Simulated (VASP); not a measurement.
## InBiH2: single point with PBE+D3(BJ)

InBiH2, a slab with vacuum:

```
CELL_PARAMETERS angstrom
4.73570 0.00000 0.00000
-2.36785 4.10124 0.00000
0.00000 0.00000 32.00000
ATOMIC_POSITIONS crystal
In 0.33333 0.66667 0.51510
Bi 0.66667 0.33333 0.48490
H 0.33333 0.66667 0.56917
H 0.66667 0.33333 0.42896
```

The cell was built by a generator and needn't be a form met in nature.

```
Program                : VASP 6.6.1
Task                   : single point
Functional             : PBE
Dispersion             : D3(BJ)
Potentials or basis    : VASP PAW PBE potentials, release 64 (In_d, Bi_d, H)
Cutoff                 : 520 eV
k mesh                 : 6 × 6 × 1
Occupations            : gaussian, width 0.1 eV
Spin                   : no spin polarisation
Dipole correction      : yes
Further INCAR settings : ALGO = Normal; EDIFF = 1e-07; NBANDS = 23
```

| Quantity | Value |
| --- | --- |
| Largest force | 0.213 eV/Å |
| Band gap on the k mesh | 0.41 eV, direct |
| Dispersion energy per atom | -0.090 eV |

Forces in eV/Å, atoms in the order of the input:
```
In   0.000  0.000 -0.213
Bi   0.000  0.000  0.057
H    0.000  0.000  0.116
H    0.000  0.000  0.040
```

Levels at points of the mesh, in eV from the valence-band top:
```csv
k point,band 12,band 13,band 14,band 15,band 16,band 17,band 18,band 19
"(0.00, 0.00, 0.00)",-5.17,-2.46,0.00,0.00,0.41,3.15,3.93,3.93
"(0.50, 0.00, 0.00)",-5.56,-3.41,-2.13,-1.11,1.63,3.17,4.10,5.63
```

Run time: 2.1 min on 1 thread of Intel(R) Xeon(R) 6975P-C (Granite Rapids), on a shared host, peak memory 0.69 GiB.

Caveat: spin-orbit coupling is left out, which as a rule narrows the gap of such compounds by several tenths of an eV.
